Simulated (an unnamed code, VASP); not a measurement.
**In26SnP27 (Sn_In): VASP beside the unnamed code**

Wanted: the spread between two codes on one cell, functional and k mesh. The cell is taken from a series of runs on this material, whose earlier steps may have relaxed, scaled, displaced or heated it; both programs get it as it stands.

Calculated with the unnamed code; plane waves, with VASP 6.6.1 beside it; r2SCAN.

**1. Set-up**

The cell holds 54 atoms: 26 In, 27 P and 1 Sn. Its edges and angles: a = 12.532 Å, b = 12.532 Å, c = 12.532 Å, α = 60.0°, β = 60.0°, γ = 60.0°. It derives from InP (InP (F-43m)). Nearest the centre at fractional (0.333, 0.667, 0.667): Sn54 at 0.05 Å, P44 at 2.62 Å, P41 at 2.68 Å, P43 at 2.68 Å, P35 at 2.69 Å, In26 at 4.17 Å, In16 at 4.17 Å, In12 at 4.17 Å. The cell carries charge −1.

Coordinates:

```xyz
54
Lattice="0.0000 8.8613 8.8613 8.8613 0.0000 8.8613 8.8613 8.8613 0.0000" Properties=species:S:1:pos:R:3 pbc="T T T"
In   17.7184   17.7155   17.7160
In    2.9576   11.8168    8.8612
In    5.9206   14.7515    8.8431
In    2.9579    8.8604   11.8179
In    5.9061   11.8089   11.8101
In    8.8671   14.7695   11.8138
In    5.9213    8.8427   14.7516
In    8.8675   11.8124   14.7707
In   11.8362   14.7530   14.7538
In   17.7142   11.8117   11.8123
In    2.9384    5.8907    2.9629
In   14.7678    8.8657   11.8101
In    2.9387    2.9620    5.8923
In    5.9101    5.9086    5.9096
In    8.8524    8.8783    5.8949
In   14.7679   11.8090    8.8662
In    8.8517    5.8932    8.8789
In   17.7086   14.7518   14.7523
In   11.8122    8.8546   14.7608
In   14.7701   11.8122   14.7571
In   11.8124   14.7601    8.8552
In    5.9144    8.8610    8.8620
In    8.8502   11.8226    8.8433
In   14.7702   14.7559   11.8132
In    8.8495    8.8427   11.8233
In   11.8238   11.8081   11.8089
P     1.4759    1.4710    1.4720
P     4.4343    4.4327    1.4772
P     7.3821    7.3763    1.4737
P     4.4342    1.4765    4.4339
P     7.3866    4.4281    4.4293
P    10.3407    7.3826    4.4350
P     7.3822    1.4728    7.3771
P    10.3410    4.4342    7.3833
P    13.3740    7.3085    7.3080
P     1.4745    4.4199    4.4214
P     4.4313    7.3764    4.4246
P     7.3756   10.3289    4.4181
P     4.4314    4.4239    7.3776
P     7.3927    7.3826    7.3835
P    10.2722   10.4106    7.3152
P     7.3751    4.4168   10.3296
P    10.2696    7.3124   10.4131
P    13.3297   10.3708   10.3716
P     1.4697    7.3725    7.3732
P     4.4297   10.3323    7.3798
P     7.3793   13.2806    7.3794
P     4.4298    7.3787   10.3334
P     7.3912   10.3379   10.3384
P    10.3351   13.2850   10.3351
P     7.3791    7.3784   13.2814
P    10.3351   10.3341   13.2854
P    13.2872   13.2768   13.2779
Sn   11.7947    8.8285    8.8321
```

**2. VASP: single point, r2SCAN**

A single point takes one fixed geometry, so differences don't come from the geometry; what else differs is listed under the comparison.

Lines of VASP's logs that name or quote its potential files are left out.

Input file INCAR:

```
SYSTEM = In26SnP27
PREC = Accurate
ENCUT = 440
EDIFF = 1E-06
NELM = 120
ISMEAR = 0
SIGMA = 0.01
LREAL = Auto
ALGO = Normal
METAGGA = R2SCAN
LASPH = .TRUE.
NELECT = 488
NBANDS = 288
LORBIT = 11
LWAVE = .FALSE.
LCHARG = .FALSE.
ISIF = 2
ISYM = 0
GGA_COMPAT = .FALSE.
LMIXTAU = .TRUE.
KPAR = 4
```

Input file POSCAR:

```
In26SnP27
1.0
    0.0000000000      8.8613319841      8.8613319841
    8.8613319841      0.0000000000      8.8613319841
    8.8613319841      8.8613319841      0.0000000000
In P Sn
26 27 1
Direct
    0.9994600000      0.9997900000      0.9997300000
    0.9998700000      0.0001200000      0.3336500000
    0.9972500000      0.0006900000      0.6674500000
    0.9998700000      0.3337800000      0.0000200000
    0.9994500000      0.3333200000      0.3331800000
    0.9996400000      0.3335500000      0.6671000000
    0.9972000000      0.6675200000      0.0007000000
    0.9996000000      0.6672700000      0.3334300000
    0.9970600000      0.6679000000      0.6678100000
    0.3334600000      0.9995600000      0.9994900000
    0.3337600000      0.0006000000      0.3310000000
    0.3333600000      0.9994100000      0.6671300000
    0.3337900000      0.3311600000      0.0004700000
    0.3333700000      0.3335300000      0.3334200000
    0.3340800000      0.3311600000      0.6678300000
    0.3333200000      0.6672300000      0.9993200000
    0.3340600000      0.6679200000      0.3309900000
    0.6655600000      0.9992300000      0.9991800000
    0.6659900000      0.9997600000      0.3332500000
    0.6657700000      0.9995700000      0.6672300000
    0.6659800000      0.3333300000      0.9997000000
    0.6663000000      0.3337800000      0.3336600000
    0.6667000000      0.3312600000      0.6674800000
    0.6657500000      0.6673700000      0.9994500000
    0.6667500000      0.6675100000      0.3311500000
    0.6654300000      0.6672000000      0.6671100000
    0.0827800000      0.0833400000      0.0832200000
    0.0832600000      0.0834400000      0.4169700000
    0.0828300000      0.0834800000      0.7495900000
    0.0832900000      0.4170700000      0.0833300000
    0.0829900000      0.4168600000      0.4167200000
    0.0833300000      0.4171600000      0.7497900000
    0.0828200000      0.7496900000      0.0833900000
    0.0833100000      0.7498900000      0.4170900000
    0.0701100000      0.7546000000      0.7546500000
    0.4156700000      0.0832800000      0.0831200000
    0.4158400000      0.0834800000      0.4165900000
    0.4159300000      0.0826500000      0.7496800000
    0.4158600000      0.4167000000      0.0833800000
    0.4160500000      0.4171800000      0.4170800000
    0.4205700000      0.4049500000      0.7542700000
    0.4159200000      0.7497700000      0.0825100000
    0.4207000000      0.7544200000      0.4045000000
    0.4182600000      0.7521700000      0.7520800000
    0.7491000000      0.0829700000      0.0828900000
    0.7494600000      0.0833500000      0.4165400000
    0.7493600000      0.0834000000      0.7493500000
    0.7494500000      0.4166700000      0.0832300000
    0.7496100000      0.4170800000      0.4170200000
    0.7496000000      0.4167100000      0.7496100000
    0.7493600000      0.7494400000      0.0832900000
    0.7495700000      0.7496900000      0.4166300000
    0.7486200000      0.7497900000      0.7496700000
    0.3309800000      0.6657200000      0.6653100000
```

Input file KPOINTS:

```
Points of the shifted mesh
8
Reciprocal
 0.2500000000  0.2500000000  0.2500000000 1
 0.2500000000  0.2500000000  0.7500000000 1
 0.2500000000  0.7500000000  0.2500000000 1
 0.2500000000  0.7500000000  0.7500000000 1
 0.7500000000  0.2500000000  0.2500000000 1
 0.7500000000  0.2500000000  0.7500000000 1
 0.7500000000  0.7500000000  0.2500000000 1
 0.7500000000  0.7500000000  0.7500000000 1
```

The projector-augmented-wave data sets are In_d, P and Sn_d (PBE family, release 64).

Launch:

```console
$ mpirun -np 8 vasp_std
```

Numbers of over 12 decimals in the logs are rounded to 6 here.

Log:

```text
[banner, memory and clock lines left out]
running    8 mpi-ranks, on    1 nodes
[...]
|                                                                             |
|           W    W    AA    RRRRR   N    N  II  N    N   GGGG   !!!           |
|           W    W   A  A   R    R  NN   N  II  NN   N  G    G  !!!           |
|           W    W  A    A  R    R  N N  N  II  N N  N  G       !!!           |
|           W WW W  AAAAAA  RRRRR   N  N N  II  N  N N  G  GGG   !            |
|           WW  WW  A    A  R   R   N   NN  II  N   NN  G    G                |
|           W    W  A    A  R    R  N    N  II  N    N   GGGG   !!!           |
|                                                                             |
|     For optimal performance we recommend to set                             |
|       NCORE = 2 up to number-of-cores-per-socket                            |
|     NCORE specifies how many cores store one orbital (NPAR=cpu/NCORE).      |
|     This setting can greatly improve the performance of VASP for DFT.       |
[...]
DAV:   5    -0.963951339674E+03   -0.42908E+01   -0.42393E+01  6416   0.139E+01BRMIX: very serious problems
 the old and the new charge density differ
 old charge density:   487.00000 new  488.00000
BRMIX: very serious problems
 the old and the new charge density differ
 old charge density:   487.00000 new  488.00000
BRMIX: very serious problems
 the old and the new charge density differ
 old charge density:   487.00000 new  488.00000
BRMIX: very serious problems
 the old and the new charge density differ
 old charge density:   487.00000 new  488.00000
    0.446E+01
DAV:   6    -0.909591854554E+03    0.54359E+02   -0.52194E+01  6056   0.412E+01    0.205E+01
DAV:   7    -0.861163589953E+03    0.48428E+02   -0.13825E+01  4896   0.101E+01    0.961E+00
DAV:   8    -0.879973179225E+03   -0.18810E+02   -0.11271E+01  4880   0.938E+00    0.545E+00
DAV:   9    -0.864433442154E+03    0.15540E+02   -0.52026E+00  4856   0.646E+00    0.294E+00
[...]
DAV:  27    -0.866025844726E+03   -0.21992E-05   -0.51807E-07  2616   0.250E-03    0.623E-02
DAV:  28    -0.866025846580E+03   -0.18532E-05   -0.52601E-07  2632   0.279E-03    0.636E-02
DAV:  29    -0.866025846535E+03    0.45002E-07   -0.11585E-07  2512   0.154E-03
   1 F= -.86602585E+03 E0= -.86602395E+03  d E =-.379998E-02
```

OUTCAR, selected parts (step 2):

```text
  Total       17.0213758     16.9446127     16.9831418     -1.6001858     -1.4778879     -1.7056795
  in kB       19.5964870     19.5081107     19.5524687     -1.8422730     -1.7014730     -1.9637265
  external PRESSURE =      19.5523555 kB  Pullay stress =       0.0000000 kB

 POSITION                                       TOTAL-FORCE (eV/Angst)
 -----------------------------------------------------------------------------------
     17.71841     17.71549     17.71602         0.008161     -0.014002     -0.010498
      2.95765     11.81676      8.86124        -0.023631     -0.038345     -0.023343
      5.92061     14.75146      8.84308         0.043828     -0.014983      0.117161
      2.95791      8.86036     11.81792        -0.024353     -0.024117     -0.039640
      5.90608     11.80888     11.81012         0.038487      0.040564      0.038459
      8.86709     14.76954     11.81384        -0.027947     -0.025085      0.000317
      5.92132      8.84272     14.75164         0.041622      0.112071     -0.012708
      8.86753     11.81242     14.77069        -0.027817      0.003044     -0.026928
     11.83617     14.75297     14.75376        -0.133220     -0.053397     -0.054731
     17.71425     11.81171     11.81233         0.012894     -0.052318     -0.051381
      2.93842      5.89066      2.96287         0.126772     -0.014664      0.042832
     14.76776      8.86567     11.81012         0.011915     -0.126630      0.012293
      2.93868      2.96199      5.89234         0.126628      0.041206     -0.015209
      5.91007      5.90865      5.90962         0.001115     -0.026061     -0.027036
[...]
-----------------------------------------------------------------------------------
    total drift:                                0.002372      0.027974      0.024498

  FREE ENERGIE OF THE ION-ELECTRON SYSTEM (eV)
  ---------------------------------------------------
  free  energy   TOTEN  =      -866.0258465346 eV

  energy  without entropy=     -866.0220465519  energy(sigma->0) =     -866.02394654

[... 2 further parts left out ...]
```

The cell is charged against a uniform background.

The run ends at a pressure of 1.96 GPa, with forces up to 0.18 eV/Å.

**3. The unnamed code: single point, r2SCAN**

The unnamed code runs on its PAW soft_1 files.

The same cell, functional and mesh now go to the unnamed code.

Input file input.yaml:

```yaml
crystal:
  checkpoint: "../qm1.relax.run"
  host: checkpoint
total_charge: -1
basis:
  ecutwfc: 500
  xc_grid: 2
hamiltonian:
  xc: r2scan
  pseudopotentials: { kind: paw, paw: { folder: soft_1 } }
kpoints:
  mp_grid: { grid: [2, 2, 2], shift: [0.5, 0.5, 0.5] }
scf:
  occupations: { method: fixed }
  max_iter: 80
output:
  forces: true
  charged_corrections:
    epsilon: 11.88
    static_epsilon: 14.87
    defect_position: [0.333333, 0.666667, 0.666667]
  eigenvalues: true
  eigenstates: { localisation: true }
checkpoint:
  read: "../qm1.relax.run"
  write: "../qm1.semi.run"
  compress: false
  write_wavefunctions: false
  write_every: 100000
```

Launch:

```console
$ dft run input.yaml --threads 32 --pin off --max-ram 84787MiB --backend cuda --events-out ev --progress --plain --runs-dir out --max-vram 78GiB
```

Log:

```text
crystal.checkpoint: the structure is that of <dir>, a `relax` run, at its step 7: its result, under r2scan at a charge of -1 e; 54 atoms read, 0 with a starting moment; crystal.structure_sha256 for this input is
Engine: dft, aarch64-unknown-linux-gnu
Pseudopotentials: kind: paw
Pseudopotential: In, paw, valence charge 13, recommended cutoff 500 eV (meta_gga), soft_1/In.paw
Pseudopotential: P, paw, valence charge 5, recommended cutoff 500 eV (meta_gga), soft_1/P.paw
Pseudopotential: Sn, paw, valence charge 14, recommended cutoff 500 eV (meta_gga), soft_1/Sn.paw
Functional definition: r2SCAN
  parameter k0 = 0.174
  parameter k1 = 0.065
  parameter a1 = 4.9479
  exchange = r2scan_x(k0 = k0, k1 = k1, a1 = a1)
  correlation = r2scan_c
device memory: the entry about to start is reckoned to put 16.5 GiB on a device that reports 167.5 GiB free (of which the cap on the GPU budget leaves the run 78.0 GiB)
GPU FFT provider: cuFFT
GPU libraries: cuBLAS 13.8.1, cuFFT 12.4.0, cuSOLVER 12.3.2
GPU matrix products: emulated (plane waves: as basis.precision tells), large ones in fixed point in workspaces of 1.00 GiB
Crystal: 54 atoms, lattice volume = 1391.640 Å³
Basis set: ecut = 500 eV, 35557 PW (Γ), exchange–correlation on 192×192×192 points (8 copies of the dense FFT grid, shifted against one another)
Bands: 298, of which v1, the nominal top of the filled ones, is band 244 counted from 1 (243 counted from 0)
Symmetry: 1 space group operations
Space group: P1 (ITA 1), of the structure as read, at distance tolerance 1.1e-4 Å
k-points: 4 of 8 (time reversal used)
Non-local potential: In, projectors of the file, l = 0: 2, l = 1: 2, l = 2: 2, l = 3: 1
Non-local potential: P, projectors of the file, l = 0: 2, l = 1: 2, l = 2: 1
Non-local potential: Sn, projectors of the file, l = 0: 2, l = 1: 2, l = 2: 2, l = 3: 1
PAW form: soft (Blöchl's): semilocal exchange-correlation on the pseudo side does not see the compensation charge
PAW frozen core: In, regenerated for the run's functional (the file was generated under x = pbe(κ = 0.804, μ = 0.219515), c = pbe(β = 0.066725))
PAW frozen core: P, regenerated for the run's functional (the file was generated under x = pbe(κ = 0.804, μ = 0.219515), c = pbe(β = 0.066725))
PAW frozen core: Sn, regenerated for the run's functional (the file was generated under x = pbe(κ = 0.804, μ = 0.219515), c = pbe(β = 0.066725))
PAW one-centre angular grid: In, 590 points (default); XC on 160 Gauss nodes
PAW one-centre angular grid: P, 302 points (default); XC on 160 Gauss nodes
PAW one-centre angular grid: Sn, 590 points (default); XC on 160 Gauss nodes
Initial density: read from a saved state, or passed on in memory by an earlier SCF of this step, an earlier step, the calling program or the single point that the run made first
Initial wavefunctions: those read from a saved state, or passed on in memory by an earlier step or the calling program
GPU buffer pool allocated for 884736 grid points (all kernels)
GPU transforms: local potential and band sums: pruned to the plane-wave sphere, on 96×96×96
Functional: x = r2scan, c = r2scan; τ floored in thin density (d = 2e-4 eV/Å³)
SCF iter   1: F=—  HF=-172455.409092 eV  |Δ(HF+E_count)|=         —  Δρ=8.34e-7  dr2=9.93e-9  dr2_τ=1.36e-10  Hψ=2937
preconditioner: auto → Resta (q_TF=auto, 2.291 Å⁻¹)  ε∞=3.5  [insulator: Δε(μ)=0.033 eV  Ē_g=13.758 eV  n_scr=282 (ndim 8)  ℏωp=21.8 eV  f_vac=0.013  ε∞_Penn≈3.5]
SCF iter   2: F=-172455.409092 eV  HF=-172455.409092 eV  |Δ(HF+E_count)|=   4.13e-9  Δρ=5.43e-7  dr2=4.26e-9  dr2_τ=5.48e-11  Hψ=3160
SCF 1 converged in 2 iterations: F = -172455.409092 eV  dr2 = 4.26e-9
  greatest PAW one-centre occupation: 0.990 electrons in one spin orbital (limit 2), on the Sn atom at site 34 (counted from 0), in its partial waves of l = 2
SCF converged after 2 iterations
Free energy (F): -172455.409092 eV
Harris-Foulkes:  -172455.409092 eV  (|F-HF|=2.91e-9)
Internal energy: -172455.409092 eV  (E = F + TS)
E sigma→0 (E₀):  -172455.409092 eV
Fermi energy:    8.463554 eV
--- Per-component energies (eV) ---
  E_band       = -1812.135101
  E_kinetic    = 7708.189827
  E_local      = -36358.692330  (includes V_loc(G=0)·N_el)
  E_nonlocal   = 9519.976184
  E_hartree    = 14710.121994
  E_xc         = -5373.007062
  E_vxc        = -4306.149660  (∫ρ·V_xc dr)
  E_paw        = -129829.657474  (= ΣΔE_a)
  E_vpaw       = -8048.676959  (= ΣTr[D̂ρ^β])
  E_aug_tail   = -0.001944  (compensation charges beyond the density's cutoff)
  E_vtau       = 252.975967  (kinetic-family band-sum trace: ∫τ·v_τ [+ j·A + Jᵃ·Aᵃ] dr)
  E_ewald      = -32855.725157
  E_core_change = 23.386870  (= ΣΔE_core)
  E_smearing   = -0.000000  (= −TS)
  E_closure    = -0.000000  (closes the sum)
  E_deformation_potential = -12.808871  (in the stress; not in F)
  Σ components = -172455.409092   (vs F -172455.409092, Δ=0.00e0)
--- Forces (eV/Å), atoms counted from 1 ---
  atom   1  In    -0.00229248    -0.00212041     0.00187647
  atom   2  P      0.00067395    -0.00001517    -0.00066111
  atom   3  In    -0.00074414     0.00501825     0.00011019
  atom   4  P     -0.00127693    -0.00141652    -0.00068833
  atom   5  In    -0.00140205     0.00072194     0.00085651
  atom   6  P      0.00092465     0.00122283    -0.00002153
  [... 48 more lines of this table ...]
  max |Σ_I F_I| component: 3.80e-4 eV/Å
--- Charged-cell corrections in eV (Makov–Payne, q = -1.000 e, ε = 11.880 of the electrons, 14.870 with the ions) ---
  F (periodic)     = -172455.409092  (uncorrected; the corrections below are reported, never added to it)
  E_corr1          = +0.156784  (monopole, q²α_M/2εL)
  F Makov-Payne    = n/a  (the rows are of the electrons' constant alone; dft place-levels tells what screens the charge)
  no potential alignment in this run, which stands beside a crystal: run the host's input off dft write-host-input, and read the two finished runs by dft place-levels (neither reads a slab, a wire or a sheet, whose cell leaves a vacuum)
--- Band table (eV) ---
  k-point 0: bands = ["-14.4245", "-14.4207", "-14.4202", "-14.3872", "-14.3872", "-8.2825", "-8.2813", "-8.2811", "-8.2746", "-8.2554", "-8.2542", "-8.2540", "-8.2492", "-8.2490", "-8.2488", "-8.2340
  k-point 1: bands = ["-14.4245", "-14.4207", "-14.4202", "-14.3872", "-14.3872", "-8.2904", "-8.2835", "-8.2825", "-8.2773", "-8.2595", "-8.2530", "-8.2503", "-8.2478", "-8.2438", "-8.2409", "-8.2338
  k-point 2: bands = ["-14.4245", "-14.4207", "-14.4202", "-14.3872", "-14.3872", "-8.2904", "-8.2835", "-8.2825", "-8.2773", "-8.2594", "-8.2529", "-8.2503", "-8.2479", "-8.2438", "-8.2409", "-8.2336
  k-point 3: bands = ["-14.4245", "-14.4207", "-14.4202", "-14.3872", "-14.3872", "-8.2904", "-8.2834", "-8.2825", "-8.2773", "-8.2596", "-8.2530", "-8.2504", "-8.2478", "-8.2439", "-8.2408", "-8.2339
```

Elapsed: 3.3 s, on 1 × NVIDIA GB200 (shared by up to 2 runs) with 32 threads of Arm Neoverse V2, shared host; peak memory 2.2 GiB.

**4. Side by side**

Known differences besides the potentials themselves: VASP keeps PBE cores, the unnamed code makes them for the functional; fixed occupations in the unnamed code, narrow Gaussian smearing in VASP; the cutoff is 500 eV in the unnamed code and 440 eV in VASP (PREC = Accurate, projectors in real space). Total energies have different zeros and are not compared.

Forces on 7 of the 54 atoms, those with the largest forces and the largest differences (eV/Å; atoms numbered as in POSCAR):

| atom | unnamed code x, y, z | VASP x, y, z |
| --- | --- | --- |
| In9 | -0.002, 0.006, 0.004 | -0.133, -0.053, -0.055 |
| In15 | 0.003, -0.001, 0.004 | -0.054, -0.138, -0.055 |
| In17 | 0.001, 0.005, -0.002 | -0.055, -0.055, -0.137 |
| P35 | 0.000, -0.001, 0.005 | -0.074, 0.123, 0.112 |
| P41 | 0.002, -0.001, -0.002 | 0.109, -0.083, 0.123 |
| P43 | 0.006, -0.004, 0.000 | 0.104, 0.128, -0.079 |
| P44 | 0.002, -0.002, -0.002 | -0.104, -0.098, -0.102 |

The forces differ by 52 meV/Å r.m.s., where the r.m.s. force is 0.002 eV/Å in the unnamed code and 0.052 eV/Å in VASP: the atoms lie near their places of rest in the unnamed code, so a percentage would say little (all taken over all components). VASP's last cycles still show a density residual of 6e-03, so its state may not be settled. The cell carries a charge of -1 e against a uniform background, so its pressure also hangs on how the neutralising background is counted, and in a defect's cell a gap may be the spacing between its levels.

**5. Results**

```json
{
 "r.m.s. force difference (single point, r2SCAN)": "52 meV/Å"
}
```

**Reading.** The r.m.s. force difference is 52 meV/Å (single point, r2SCAN), beyond the 12 meV/Å picked in this series as the mark of a large difference. What causes the difference of the single point, r2SCAN pair stays open here. How closely two codes agree says nothing of how well the functional describes the real material.

[Lines on the potential files, build, host, timing and source positions are cut from VASP's logs without a mark.]

[Logs are printed without paths, hosts, clocks, repeated set-up lines and the standing remarks that a program may print on its own settings, such as how far it seeks lower states.]

[Hosts, paths, dates, database ids (printed as entryN), source tags and the programs' standing remarks are cut or masked in the printed files.]

[VASP runs that did not converge can be left out without a line of their own.]
